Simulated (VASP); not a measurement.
# CrPSe3 in VASP: single point with PBE+U

Aim: the single point of CrPSe3 with PBE+U.

Program: VASP 6.6.1. These are calculated values, not measurements. Logs are shortened: lines on timing, memory, paths and dates and some standing lists are left out, and cuts for length are marked.

### 1 The cell of the first run

The cell holds a slab with vacuum, 20 atoms: a = 6.347 Å, b = 12.694 Å, c = 18.068 Å, α = 90.00°, β = 90.00°, γ = 119.92°.

### 2 Single point, PBE+U, collinear spin, antiferromagnetic start

Contents of INCAR:

```
SYSTEM = CrPSe3
PREC = Accurate ; ENCUT = 520
EDIFF = 1E-7 ; ISMEAR = -1
SIGMA = 0.05 ; LREAL = Auto
LASPH = .True. ; NELM = 150
ALGO = Normal ; ISIF = 2
LWAVE = .False. ; LCHARG = .False.
ISPIN = 2 ; MAGMOM = 3.01 -3.01 3.01 -3.01 -0.07 0.07 -0.07 0.07 0 0 -0.07 0.07 0 0 -0.07 0.07 0 0 0 0
LORBIT = 11 ; LMAXMIX = 4
LDAU = .True. ; LDAUTYPE = 2
LDAUL = 2 -1 -1 ; LDAUU = 0.7 0 0
LDAUJ = 0 0 0 ; LDAUPRINT = 1
GGA = PE ; NBANDS = 90
KPAR = 4
```

Contents of KPOINTS:

```
regular mesh
0
Gamma
  6 3 1
  0 0 0
```

Contents of POSCAR:

```
CrPSe3
1.0
    6.3468226560     -0.0000001980      0.0000000000
   -6.3307820000     11.0022647940      0.0000000000
    0.0000000000      0.0000000000     18.0682830000
Cr Se P
4 12 4
Direct
    0.6672960000      0.1663520000      0.5000000000
    0.6672960000      0.6663520000      0.5000000000
    0.3327040000      0.3336480000      0.5000000000
    0.3327040000      0.8336480000      0.5000000000
    0.3644990000      0.1822495000      0.5849080000
    0.3644990000      0.6822495000      0.5849080000
    0.6355010000      0.3177505000      0.4150920000
    0.6355010000      0.8177505000      0.4150920000
    0.6355840000      0.4998560000      0.5846700000
    0.6355840000      0.9998560000      0.5846700000
    0.9997120000      0.3177920000      0.5846700000
    0.9997120000      0.8177920000      0.5846700000
    0.3644160000      0.0001440000      0.4153300000
    0.3644160000      0.5001440000      0.4153300000
    0.0002880000      0.1822080000      0.4153300000
    0.0002880000      0.6822080000      0.4153300000
    0.0008210000      0.0004105000      0.4377110000
    0.0008210000      0.5004105000      0.4377110000
    0.9991790000      0.4995895000      0.5622890000
    0.9991790000      0.9995895000      0.5622890000
```

Potentials or basis: VASP PAW PBE potentials, release 64 (Cr_pv, Se, P).

The run is started by

```console
cat potpaw_PBE.64/Cr_pv/POTCAR potpaw_PBE.64/Se/POTCAR potpaw_PBE.64/P/POTCAR > POTCAR
mpirun -np 4 vasp_std > vasp.out
```

OUTCAR:

```text
SYSTEM = CrPSe3
   PREC = Accurate
   ENCUT = 520
   EDIFF = 1E-7
   ISMEAR = -1
   LREAL = Auto
   LASPH = .True.
   NELM = 150
   ISIF = 2
   ISPIN = 2
   LORBIT = 11
   GGA = PE

 ion  position               nearest neighbor table
   1  0.667  0.166  0.500-  15 2.53  10 2.53  11 2.54  13 2.54   5 2.54   7 2.54
   2  0.667  0.666  0.500-  16 2.53   9 2.53  12 2.54  14 2.54   6 2.54   8 2.54
   3  0.333  0.334  0.500-  11 2.53  14 2.53  15 2.54   9 2.54   7 2.54   5 2.54
   4  0.333  0.834  0.500-  12 2.53  13 2.53  16 2.54  10 2.54   8 2.54   6 2.54
   5  0.364  0.182  0.585-  20 2.36   1 2.54   3 2.54
   6  0.364  0.682  0.585-  19 2.36   2 2.54   4 2.54
   7  0.636  0.318  0.415-  18 2.36   3 2.54   1 2.54
   8  0.636  0.818  0.415-  17 2.36   4 2.54   2 2.54
   9  0.636  0.500  0.585-  19 2.34   2 2.53   3 2.54
  10  0.636  1.000  0.585-  20 2.34   1 2.53   4 2.54
  11  1.000  0.318  0.585-  19 2.34   3 2.53   1 2.54
  12  1.000  0.818  0.585-  20 2.34   4 2.53   2 2.54
  13  0.364  0.000  0.415-  17 2.34   4 2.53   1 2.54
  14  0.364  0.500  0.415-  18 2.34   3 2.53   2 2.54
  15  0.000  0.182  0.415-  17 2.34   1 2.53   3 2.54
  16  0.000  0.682  0.415-  18 2.34   2 2.53   4 2.54
  17  0.001  0.000  0.438-  20 2.25  13 2.34  15 2.34   8 2.36
  18  0.001  0.500  0.438-  19 2.25  14 2.34  16 2.34   7 2.36
  19  0.999  0.500  0.562-  18 2.25   9 2.34  11 2.34   6 2.36
  20  0.999  1.000  0.562-  17 2.25  10 2.34  12 2.34   5 2.36

  LATTYP: Found a simple monoclinic cell.
 ALAT       =     6.3468226560
 B/A-ratio  =     2.8468233602
 C/A-ratio  =     1.7335093299
 COS(beta)  =    -0.0014579086

  Lattice vectors:

 A1 = (   6.3468226560,  -0.0000001980,   0.0000000000)
 A2 = (   0.0000000000,   0.0000000000,  18.0682830000)
 A3 = (  -0.0160406560, -11.0022645960,   0.0000000000)

Analysis of symmetry for initial positions (statically):
=====================================================================
 Subroutine PRICEL returns following result:

  LATTYP: Found a base centered orthorhombic cell.
 ALAT       =     6.3548377519
 B/A-ratio  =     1.7291374416
 C/A-ratio  =     2.8432327788
[... 12 lines left out ...]
 Subroutine GETGRP returns: Found  2 space group operations
 (whereof  2 operations were pure point group operations)
 out of a pool of  4 trial point group operations.

The static configuration has the point symmetry S_2 .

Analysis of symmetry for dynamics (positions and initial velocities):
=====================================================================
 Subroutine PRICEL returns following result:

  LATTYP: Found a base centered orthorhombic cell.
 ALAT       =     6.3548377519
 B/A-ratio  =     1.7291374416
 C/A-ratio  =     2.8432327788
[... 12 lines left out ...]
 Subroutine GETGRP returns: Found  2 space group operations
 (whereof  2 operations were pure point group operations)
 out of a pool of  4 trial point group operations.

The dynamic configuration has the point symmetry S_2 .

Analysis of structural, dynamic, and magnetic symmetry:
=====================================================================
 Subroutine PRICEL returns following result:

  LATTYP: Found a base centered orthorhombic cell.
 ALAT       =     6.3548377519
 B/A-ratio  =     1.7291374416
 C/A-ratio  =     2.8432327788
[... 12 lines left out ...]
 Subroutine GETGRP returns: Found  2 space group operations
 (whereof  2 operations were pure point group operations)
 out of a pool of  4 trial point group operations.

The overall configuration has the point symmetry S_2 .

 Subroutine INISYM returns: Found  2 space group operations
 (whereof  2 operations are pure point group operations),
 and found     2 'primitive' translations

[... 132 lines left out ...]
   IMIX   =      4    mixing-type and parameters
     AMIX     =   0.40;   BMIX     =  1.00
     AMIX_MAG =   1.60;   BMIX_MAG =  1.00
  volume/ion in A,a.u.               =      63.08       425.72
  Fermi-wavevector in a.u.,A,eV,Ry     =   0.786682  1.486613  8.420212  0.618868
  Thomas-Fermi vector in A             =   1.891270
   LORBIT       =     11    0 simple, 1 ext, 2 COOP (PROOUT), +10 PAW based schemes
 LDA+U is selected, type is set to LDAUTYPE =  2
   angular momentum for each species LDAUL =     2   -1   -1
   U (eV)           for each species LDAUU =   0.7  0.0  0.0
   J (eV)           for each species LDAUJ =   0.0  0.0  0.0
   GGA     = PE    functional components
   LHFCALC =     F    Hartree Fock is set to
   AEXX    =    0.0000 exact exchange contribution
   IVDW    =     0    specifies the selected vdW correction
   LEPSILON=     F    determine dielectric tensor
   LRPA    =     F    only Hartree local field effects (RPA)
 spin polarized calculation
  energy-cutoff  :      520.00
  volume of cell :     1261.70
 maximum number of plane-waves:     34010
   NGX = 23   NGY = 47   NGZ = 67

 number of electron     140.0000016 magnetization       0.0000000

atom =   1  type =  1  l = 2

 onsite density matrix

spin component  1
[... 116 lines left out ...]
  o =  0.0410  v = -0.0096  0.0048 -0.9992 -0.0136 -0.0365  0.0000  0.0000  0.0000  0.0000  0.0000      0.0000  0.0000  0.0000  0.0000  0.0000  0.0000  0.0000  0.0000  0.0000  0.0000
  o =  0.0825  v =  0.1515 -0.0833  0.0362 -0.4551 -0.8728  0.0000  0.0000  0.0000  0.0000  0.0000      0.0000  0.0000  0.0000  0.0000  0.0000  0.0000  0.0000  0.0000  0.0000  0.0000
  o =  0.0833  v =  0.8651 -0.4708 -0.0173  0.0781  0.1537  0.0000  0.0000  0.0000  0.0000  0.0000      0.0000  0.0000  0.0000  0.0000  0.0000  0.0000  0.0000  0.0000  0.0000  0.0000
  o =  0.2263  v = -0.4781 -0.8783  0.0004  0.0025 -0.0005  0.0000  0.0000  0.0000  0.0000  0.0000      0.0000  0.0000  0.0000  0.0000  0.0000  0.0000  0.0000  0.0000  0.0000  0.0000
  o =  0.2325  v =  0.0028  0.0013  0.0048  0.8869 -0.4619  0.0000  0.0000  0.0000  0.0000  0.0000      0.0000  0.0000  0.0000  0.0000  0.0000  0.0000  0.0000  0.0000  0.0000  0.0000
  o =  0.4245  v =  0.0000  0.0000  0.0000  0.0000  0.0000  0.0251  0.0437  0.0058 -0.8421  0.5370      0.0000  0.0000  0.0000  0.0000  0.0000  0.0000  0.0000  0.0000  0.0000  0.0000
  o =  0.4449  v =  0.0000  0.0000  0.0000  0.0000  0.0000  0.5157  0.8553 -0.0013  0.0425 -0.0271      0.0000  0.0000  0.0000  0.0000  0.0000  0.0000  0.0000  0.0000  0.0000  0.0000
  o =  0.8525  v =  0.0000  0.0000  0.0000  0.0000  0.0000  0.0107 -0.0065 -0.0266 -0.5376 -0.8427      0.0000  0.0000  0.0000  0.0000  0.0000  0.0000  0.0000  0.0000  0.0000  0.0000
  o =  0.8581  v =  0.0000  0.0000  0.0000  0.0000  0.0000  0.8563 -0.5163  0.0016  0.0058  0.0111      0.0000  0.0000  0.0000  0.0000  0.0000  0.0000  0.0000  0.0000  0.0000  0.0000
  o =  0.8838  v =  0.0000  0.0000  0.0000  0.0000  0.0000 -0.0005  0.0015  0.9996 -0.0093 -0.0256      0.0000  0.0000  0.0000  0.0000  0.0000  0.0000  0.0000  0.0000  0.0000  0.0000

 number of electron     140.0000016 magnetization      -0.0000000

 Free energy of the ion-electron system (eV)
  ---------------------------------------------------
  ext. energy  EPLUGINS =         0.00000000
  ---------------------------------------------------
  free energy    TOTEN  =      -104.73980808 eV

  energy without entropy =     -104.63246255  energy(sigma->0) =     -104.68613532

 E-fermi :  -1.2283     XC(G=0):  -3.9127

 val. band max:       -1.2464213383   @ k =  -0.0000   0.3333   0.0000
 cond. band min:      -1.2191389981   @ k =   0.0000   0.0000   0.0000
 fundamental gap:      0.0272823403
 Fermi energy:        -1.2283432040

 spin component 1

 k-point     1 :       0.0000    0.0000    0.0000
  band No.  band energies     occupation
      1     -45.8226      1.00000
      2     -45.8213      1.00000
      3     -45.7971      1.00000
      4     -45.7951      1.00000
      5     -45.7792      1.00000
      6     -45.7715      1.00000
[... 839 lines left out ...]
     81       0.3591      0.00000
     82       0.4558      0.00000
 Fermi energy:        -1.2283432040

 spin component 2

 k-point     1 :       0.0000    0.0000    0.0000
  band No.  band energies     occupation
      1     -45.8226      1.00000
      2     -45.8213      1.00000
      3     -45.7971      1.00000
      4     -45.7951      1.00000
      5     -45.7792      1.00000
      6     -45.7715      1.00000
[... 839 lines left out ...]
     81       0.3591      0.00000
     82       0.4558      0.00000
 [bands above 82 left out]

------------------------ aborting loop because EDIFF is reached ----------------------------------------

  FORCE on cell =-STRESS in cart. coord.  units (eV):
  Direction    XX          YY          ZZ          XY          YZ          ZX
  --------------------------------------------------------------------------------------
  -------------------------------------------------------------------------------------
  Total        1.5693354      2.8144315      1.6790493     -0.0069367      0.0652850      0.4925296
  in kB        1.9928336      3.5739291      2.1321546     -0.0088086      0.0829027      0.6254427
  external PRESSURE =       2.5663058 kB  Pullay stress =       0.0000000 kB

 VOLUME and BASIS-vectors are now :
 -----------------------------------------------------------------------------
  energy-cutoff  :      520.00
  volume of cell :     1261.70
      direct lattice vectors                 reciprocal lattice vectors
     6.346822656 -0.000000198  0.000000000     0.157559156  0.090660667  0.000000000
    -6.330782000 11.002264794  0.000000000     0.000000003  0.090890379  0.000000000
     0.000000000  0.000000000 18.068283000     0.000000000  0.000000000  0.055345602

 POSITION                                       TOTAL-FORCE (eV/Angst)
 -----------------------------------------------------------------------------------
      3.18207      1.83025      9.03414        -0.068587      0.062233     -0.001417
      0.01668      7.33138      9.03414        -0.068587      0.062233     -0.001417
     -0.00064      3.67088      9.03414         0.068587     -0.062233      0.001417
     -3.16603      9.17202      9.03414         0.068587     -0.062233      0.001417
      1.15963      2.00516     10.56828         0.003910      0.038952      0.080520
     -2.00576      7.50629     10.56828         0.003910      0.038952      0.080520
[... 12 lines left out ...]
      3.17882      5.49662     10.15960        -0.018436      0.064770     -0.105991
      0.01343     10.99775     10.15960        -0.018436      0.064770     -0.105991
 -----------------------------------------------------------------------------------
    total drift:                                0.000000      0.000000      0.000000

  FREE ENERGIE OF THE ION-ELECTRON SYSTEM (eV)
  ---------------------------------------------------
  free  energy   TOTEN  =      -104.7398080837 eV

  energy  without entropy=     -104.6324625481  energy(sigma->0) =     -104.68613532

 total charge

# of ion       s       p       d       tot
------------------------------------------
    1        0.268   6.250   4.104  10.621
    2        0.268   6.250   4.104  10.621
    3        0.268   6.250   4.104  10.621
    4        0.268   6.250   4.104  10.621
    5        1.481   2.295   0.045   3.820
    6        1.481   2.295   0.045   3.820
[... 12 lines left out ...]
   19        1.092   1.300   0.000   2.391
   20        1.092   1.300   0.000   2.391
--------------------------------------------------
tot         23.207  57.776  16.958  97.940

 magnetization (x)

# of ion       s       p       d       tot
------------------------------------------
    1        0.031   0.031   2.791   2.852
    2       -0.031  -0.031  -2.791  -2.852
    3        0.031   0.031   2.791   2.852
    4       -0.031  -0.031  -2.791  -2.852
    5       -0.002  -0.081   0.004  -0.079
    6        0.002   0.081  -0.004   0.079
[... 12 lines left out ...]
   19        0.001   0.001   0.000   0.002
   20       -0.001  -0.001   0.000  -0.002
--------------------------------------------------
tot          0.000   0.000   0.000   0.000
```

Run time: 37 min. Hardware: 4 MPI ranks of Intel Xeon 6975P-C (Granite Rapids), shared host; peak memory 2.6 GiB.

What came out:

```yaml
Free_energy: -104.7398 eV
Largest_force: 0.197 eV/Å
Band_gap_on_the_k_mesh: zero (filled and empty bands overlap)
Net_moment: 0.00 μB per cell
Site_moments: Cr +2.85, -2.85 (each value once); Se -0.08, +0.08, +0.00, -0.00, -0.07, +0.07 (each value once); P +0.00, -0.00 (each value once) μB
Valence_electrons_inside_the_program's_atomic_spheres: Cr 10.62; Se 3.82, 3.83 (each value once); P 2.39
```

Forces on the atoms (eV/Å):
```
Cr  -0.069  0.062 -0.001
Cr  -0.069  0.062 -0.001
Cr   0.069 -0.062  0.001
Cr   0.069 -0.062  0.001
Se   0.004  0.039  0.081
Se   0.004  0.039  0.081
Se  -0.004 -0.039 -0.081
Se  -0.004 -0.039 -0.081
Se   0.090 -0.016  0.174
Se   0.090 -0.016  0.174
Se   0.000 -0.060  0.128
Se   0.000 -0.060  0.128
Se  -0.090  0.016 -0.174
Se  -0.090  0.016 -0.174
Se   0.000  0.060 -0.128
Se   0.000  0.060 -0.128
P    0.018 -0.065  0.106
P    0.018 -0.065  0.106
P   -0.018  0.065 -0.106
P   -0.018  0.065 -0.106
```

Eigenvalues of the final occupation matrices:
| site | spin | trace | eigenvalues |
| --- | --- | --- | --- |
| site 1 d | 1 | 3.46 | 0.42 0.44 0.85 0.86 0.88 |
| site 1 d | 2 | 0.67 | 0.04 0.08 0.08 0.23 0.23 |
| site 2 d | 1 | 0.67 | 0.04 0.08 0.08 0.23 0.23 |
| site 2 d | 2 | 3.46 | 0.42 0.44 0.85 0.86 0.88 |
| site 3 d | 1 | 3.46 | 0.42 0.44 0.85 0.86 0.88 |
| site 3 d | 2 | 0.67 | 0.04 0.08 0.08 0.23 0.23 |
| site 4 d | 1 | 0.67 | 0.04 0.08 0.08 0.23 0.23 |
| site 4 d | 2 | 3.46 | 0.42 0.44 0.85 0.86 0.88 |

Caveat: there is no dipole correction, which matters where the two faces differ; the antiferromagnetic order is the one typed at the start, and another may lie lower. The state reached can hang on the start; a lower one may exist.

The gap in the log of VASP goes by the Fermi energy; the results here count the filled bands.